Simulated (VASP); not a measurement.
**A VASP 6.6.1 single-point calculation on SrO**

INCAR

```
LCHARG = .FALSE.
IBRION = -1
PREC = Accurate
EDIFF = 1E-7
NSW = 0
NBANDS = 15
LREAL = .FALSE.
ISIF = 2
LASPH = .TRUE.
SIGMA = 0.02
GGA = PE
NELM = 66
NELECT = 13
LWAVE = .FALSE.
ENCUT = 520
ISMEAR = -1
```

KPOINTS

```
KPOINTS created by Atomic Simulation Environment
0
Gamma
8 8 8
0 0 0
```

POSCAR

```
Sr O
 1.0000000000000000
     0.0000000000000000    2.5024955561000000    2.6241984298999999
     2.5024955561000000    0.0000000000000000    2.6241984298999999
     2.5024955561000000    2.5024955561000000    0.0000000000000000
 Sr  O
   1   1
Cartesian
  0.0000000000000000  0.0000000000000000  0.0000000000000000
  2.5024955561000004  2.5024955561000004  2.6241984298999999
```

The recommended PBE PAW datasets give the neutral cell 16 valence electrons.

Command

```
mpirun -np 1 vasp_std
```

OSZICAR

```
N       E                     dE             d eps       ncg     rms          rms(c)
DAV:   1     0.487133605128E+02    0.48713E+02   -0.64740E+03  1770   0.797E+02
DAV:   2    -0.688947392372E+01   -0.55603E+02   -0.53520E+02  2456   0.181E+02
DAV:   3    -0.915527025338E+01   -0.22658E+01   -0.22212E+01  2240   0.299E+01
DAV:   4    -0.920432211157E+01   -0.49052E-01   -0.49032E-01  2292   0.441E+00
DAV:   5    -0.920573006020E+01   -0.14079E-02   -0.14079E-02  2212   0.558E-01    0.127E+01
DAV:   6    -0.855329756836E+01    0.65243E+00   -0.66324E+00  1819   0.165E+01    0.302E+00
DAV:   7    -0.860199073987E+01   -0.48693E-01   -0.31321E-01  1896   0.400E+00    0.223E+00
DAV:   8    -0.861371844216E+01   -0.11728E-01   -0.22765E-02  2183   0.145E+00    0.259E-01
DAV:   9    -0.861322208689E+01    0.49636E-03   -0.13354E-03  2128   0.238E-01    0.967E-02
DAV:  10    -0.861339159011E+01   -0.16950E-03   -0.15744E-04  2771   0.834E-02    0.488E-02
DAV:  11    -0.861347174975E+01   -0.80160E-04   -0.62442E-05  3124   0.476E-02    0.194E-02
DAV:  12    -0.861348901967E+01   -0.17270E-04   -0.10520E-05  2872   0.225E-02    0.341E-03
DAV:  13    -0.861348895060E+01    0.69072E-07   -0.24181E-07  1973   0.412E-03
   1 F= -.86134890E+01 E0= -.86093927E+01  d E =-.819257E-02
```

It converged. Results: pressure -83.5 GPa.

Task: Find the fault in these files.

Result: Wrong number of electrons. On sound settings PBE gives a gap of 3.14 eV on its mesh and a pressure of 7.5 GPa for the intended cell.

Run time: the VASP run behind this (2 atoms in its input) took 24 s of wall time on one MPI rank of Intel Xeon Platinum 8488C. The host was shared with other jobs, which can slow a run.
